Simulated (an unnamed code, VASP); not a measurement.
# Cross-check of TaS2 (armchair TaS2 ribbon N=8 bare edges) between VASP and the unnamed code, part 3 of 3

One calculation is typed for both programs; each brings its own data sets. How far apart do they land? Of the first pair: The structure shown is the start of the unnamed-code relaxation below; VASP solves that cell, so the two are compared at the walk's first step.

VASP 6.6.1 and the unnamed code.

So far. Step 4 (Comparison): The forces differ by 2.9 meV/Å r.m.s., which is 0.4 % of the r.m.s. force of 0.765 eV/Å (both taken over all components). Moments aren't recorded for both runs of this pair, so they may hold unlike magnetic states. Step 5 (unnamed code: relaxation, PBE): This is the run of step 2 again, met here at its other cell.

**6. VASP: single point, PBE, cell relaxed in part, pair 2**

Level of this step: PBE, zero-moment start; plane waves and PAW (Ta_pv, S) (VASP).

The same cell, functional, mesh and smearing now go to VASP, with its own data sets.

The input, INCAR:

```
SYSTEM = TaS2
PREC = Accurate
ENCUT = 500
EDIFF = 1E-06
NELM = 200
ISMEAR = -1
SIGMA = 0.05
LREAL = .FALSE.
ALGO = Normal
GGA = PE
NBANDS = 128
ISPIN = 2
MAGMOM = 0 -0 -0 -0 -0 -0 -0 0 -0 -0 -0 -0 -0 -0 -0 -0 -0 -0 -0 -0 -0 -0 -0 -0
LASPH = .TRUE.
LMAXMIX = 4
LORBIT = 11
LWAVE = .FALSE.
LCHARG = .FALSE.
ISIF = 2
GGA_COMPAT = .FALSE.
KPAR = 4
```

The input, POSCAR:

```
TaS2
1.0
   18.6900000000      0.0000000000      0.0000000000
    0.0000000000     10.1400000000      0.0000000000
    0.0000000000      0.0000000000      5.7988090259
Ta S
8 16
Direct
    0.2021178864      0.5000000000      0.0588388134
    0.3630151436      0.5000000000      0.0064746030
    0.5426694025      0.5000000000      0.0030651005
    0.7237914294      0.5000000000      0.9830622004
    0.2762085706      0.5000000000      0.4830622004
    0.4573305975      0.5000000000      0.5030651005
    0.6369848564      0.5000000000      0.5064746030
    0.7978821136      0.5000000000      0.5588388134
    0.1913323166      0.6697319666      0.3212201250
    0.1913323166      0.3302680334      0.3212201250
    0.3678340226      0.6537347324      0.3339943609
    0.3678340226      0.3462652676      0.3339943609
    0.5466234869      0.6534011864      0.3333003066
    0.5466234869      0.3465988136      0.3333003066
    0.7270413255      0.6540718635      0.3190981807
    0.7270413255      0.3459281365      0.3190981807
    0.2729586745      0.6540718635      0.8190981807
    0.2729586745      0.3459281365      0.8190981807
    0.4533765131      0.6534011864      0.8333003066
    0.4533765131      0.3465988136      0.8333003066
    0.6321659774      0.6537347324      0.8339943609
    0.6321659774      0.3462652676      0.8339943609
    0.8086676834      0.6697319666      0.8212201250
    0.8086676834      0.3302680334      0.8212201250
```

The input, KPOINTS:

```
Automatic mesh
0
Gamma
1 1 14
0 0 0
```

PAW data sets: Ta_pv and S (PBE family, release 64).

Command:

```bash
mpirun -np 4 vasp_std
```

Log:

```text
[banner, memory and clock lines left out]
running    4 mpi-ranks, on    1 nodes
[...]
[... a notice as in an earlier step ...]

 LDA part: xc-table for (Slater+PW92), standard interpolation
 POSCAR, INCAR and KPOINTS ok, starting setup
[...]
entering main loop
       N       E                     dE             d eps       ncg     rms          rms(c)
DAV:   1     0.138715186357E+04    0.13872E+04   -0.82746E+04  4880   0.115E+03
DAV:   2    -0.502779196029E+02   -0.14374E+04   -0.13860E+04  5224   0.262E+02
DAV:   3    -0.191632255381E+03   -0.14135E+03   -0.13943E+03  5008   0.775E+01
DAV:   4    -0.196278470815E+03   -0.46462E+01   -0.46095E+01  5120   0.151E+01
[...]
DAV:  23    -0.180790821875E+03   -0.20885E-05   -0.15564E-07  3608   0.633E-04    0.464E-04
DAV:  24    -0.180790822951E+03   -0.10754E-05   -0.15171E-07  3440   0.526E-04    0.177E-04
DAV:  25    -0.180790823182E+03   -0.23142E-06   -0.53168E-08  3024   0.309E-04
   1 F= -.18079082E+03 E0= -.18074268E+03  d E =-.962852E-01  mag=    -0.0000
```

OUTCAR, selected parts (step 6):

```text
  Total       -0.1584082      0.4451508     -0.1598169      0.0000000      0.0000000      0.0000000
  in kB       -0.2309415      0.6489806     -0.2329953      0.0000000      0.0000000      0.0000000
  external PRESSURE =       0.0616813 kB  Pullay stress =       0.0000000 kB

 POSITION                                       TOTAL-FORCE (eV/Angst)
 -----------------------------------------------------------------------------------
      3.77758      5.07000      0.34120        -0.007149      0.000000      0.001296
      6.78475      5.07000      0.03754        -0.009375      0.000000     -0.002659
     10.14249      5.07000      0.01777         0.000435      0.000000     -0.001826
     13.52766      5.07000      5.70059         0.001805      0.000000     -0.004707
      5.16234      5.07000      2.80119        -0.001805      0.000000     -0.004707
      8.54751      5.07000      2.91718        -0.000435      0.000000     -0.001826
     11.90525      5.07000      2.93695         0.009375      0.000000     -0.002659
     14.91242      5.07000      3.24060         0.007149      0.000000      0.001296
      3.57600      6.79108      1.86269        -0.000422      0.005891      0.002986
      3.57600      3.34892      1.86269        -0.000422     -0.005891      0.002986
      6.87482      6.62887      1.93677        -0.000301      0.003356     -0.000911
      6.87482      3.51113      1.93677        -0.000301     -0.003356     -0.000911
     10.21639      6.62549      1.93274        -0.000764      0.004371      0.000848
     10.21639      3.51451      1.93274        -0.000764     -0.004371      0.000848
[...]
-----------------------------------------------------------------------------------
    total drift:                                0.000000     -0.000000      0.000319

  FREE ENERGIE OF THE ION-ELECTRON SYSTEM (eV)
  ---------------------------------------------------
  free  energy   TOTEN  =      -180.7908231823 eV

  energy  without entropy=     -180.6945379523  energy(sigma->0) =     -180.74268057

 magnetization (x)
# of ion       s       p       d       tot
------------------------------------------
    1        0.000  -0.000   0.000   0.000
    2       -0.000  -0.000  -0.000  -0.000
    3       -0.000  -0.000  -0.000  -0.000
    4       -0.000  -0.000  -0.000  -0.000
    5       -0.000  -0.000  -0.000  -0.000
    6       -0.000  -0.000  -0.000  -0.000
    7       -0.000  -0.000  -0.000  -0.000
    8        0.000  -0.000   0.000   0.000
    9       -0.000  -0.000   0.000  -0.000
   10       -0.000  -0.000   0.000  -0.000
   11        0.000   0.000   0.000   0.000
   12        0.000   0.000   0.000   0.000
   13        0.000   0.000   0.000   0.000
[...]
--------------------------------------------------
tot         -0.000  -0.000  -0.000  -0.000

[... 1 part as in an earlier step ...]

[... 2 further parts left out ...]
[key lines of the parts left out:]
E-fermi :  -1.1826
```

**7. Differences**

What differs besides the data sets and the points named for the pairs above, as far as they apply: the data sets hold 200 valence electrons in the unnamed code (on its default PAW (the set named soft_2) files) and 184 in VASP; the cutoff is 420 eV in the unnamed code and 500 eV in VASP; the unnamed code's pressure holds a Pulay correction, VASP's none. Total energies have different zeros and are not compared.

Both answers:

| quantity | unnamed code | VASP | difference |
| --- | --- | --- | --- |
| pressure (GPa) | 0.03 | 0.01 | +0.02 |

The largest component of a force difference here is 9 meV/Å.

**8. Results**

| Quantity | Value |
| --- | --- |
| r.m.s. force difference (single point, PBE, start cell, pair 1) | 0.38 % of the r.m.s. force |
| difference in pressure (single point, PBE, cell relaxed in part, pair 2) | 0.020 GPa |

In words: The r.m.s. force difference is 0.38 % of the r.m.s. force (single point, PBE, start cell, pair 1), within the 3 % picked in this series as the mark of a large difference. The data sets hold unlike numbers of valence electrons (200 in the unnamed code and 184 in VASP), so part of the differences may come from the potentials. How closely two codes agree says nothing of how well the functional describes the real material.

[Lines on the potential files, build, host, timing and source positions are cut from VASP's logs without a mark.]

[Logs are printed without paths, hosts, clocks, repeated set-up lines and the standing remarks that a program may print on its own settings, such as how far it seeks lower states.]

[Hosts, paths, dates, database ids (printed as entryN), source tags and the programs' standing remarks are cut or masked in the printed files.]

[VASP runs that did not converge can be left out without a line of their own.]
